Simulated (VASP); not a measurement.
Computed with PBE GGA, VASP's PBE PAW potentials (set 64) (plane waves; VASP 6.6.1).

The input files of a VASP run:

**INCAR**
```
SYSTEM=V
PREC=Accurate; ENCUT=480; LREAL=.False.
LASPH=.True.
EDIFF=1E-7; NELM=100; ALGO=Normal
LMAXMIX=4
ISMEAR=1; SIGMA=0.1
GGA=PE
ISIF=2
LWAVE=.False.; LCHARG=.False.
```

### KPOINTS
```
Automatic
0
G
 16 16 16
0 0 0
```

### POSCAR
```
V
3.0103440
 -0.5000000746   0.5000000746   0.4962779897
  0.5000000746  -0.5000000746   0.4962779897
  0.4925559048   0.4925559048  -0.4962779897
V
1
Cartesian
  0.0000000000   0.0000000000   0.0000000000
```

POTCAR, in this order: V_sv (PBE.64 set). Program: vasp_std.

Task: What will the output report for the number of irreducible k-points (NKPTS), number of bands (NBANDS), largest plane-wave count, number of space-group operations, FFT grid (NGX, NGY, NGZ)?

Result: 
The number of irreducible k-points (NKPTS) is 621 and the number of bands (NBANDS) comes out as 10. The largest plane-wave count is 332 and the number of space-group operations is 8. The FFT grid (NGX, NGY, NGZ) comes out as 20 × 20 × 18.

The compound is V in the bcc structure. This cell was strained or had an atom moved on purpose. The run is not spin-polarised, so no magnetic state was tried.
